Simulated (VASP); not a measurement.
Here is the system:

```
CELL_PARAMETERS angstrom
      0.00000     3.28233     3.28233
      3.28233     0.00000     3.28233
      3.28233     3.28233     0.00000
ATOMIC_POSITIONS crystal
  Sn 0.00000 0.00000 0.00000
  Sn 0.25000 0.25000 0.25000
```

Method: r2SCAN meta-GGA, VASP's PBE PAW potentials (set 64) (plane waves; VASP 6.6.1). Numerical set-up: 480 eV cut-off, 10×10×10 Γ-centred mesh, first-order Methfessel-Paxton smearing of 0.10 eV, potentials Sn_d.

Stress in GPa, positive for a compressed cell; the cube axes lie along x, y and z, and the ions stay on their sites.

| strain | σxx | σyy | σzz |
|---|---|---|---|
| none | 0.01 | 0.01 | 0.01 |
| εxx = +2.0 %, εyy = +2.0 %, εzz = +2.0 % | -2.22 | -2.22 | -2.22 |
| εxx = -2.0 % | 1.38 | 0.69 | 0.69 |
| εxx = -1.5 % | 1.03 | 0.51 | 0.51 |
| εxx = -0.5 %, εyy = -0.5 %, εzz = -0.5 % | 0.70 | 0.70 | 0.70 |

**Question.** Fit C11 and C12 to these rows, and predict the stress for εyy = -4.0 %, εzz = -4.0 %.

**Answer.** Least squares on Δσ_i = −C11 ε_i − C12 (ε_j + ε_k) over all components shown gives C11 = 62 GPa and C12 = 27 GPa, and so σxx, σyy, σzz = 2.19, 3.57, 3.57 GPa. The run gave 3.23, 4.86, 4.86 GPa; the difference holds the non-linear terms and numerical noise.

Left out are shears, moved atoms, failed runs and, from the fit, strains over 2.5 %.

The compound is Sn in the diamond structure, grey tin, stable below 13 °C.
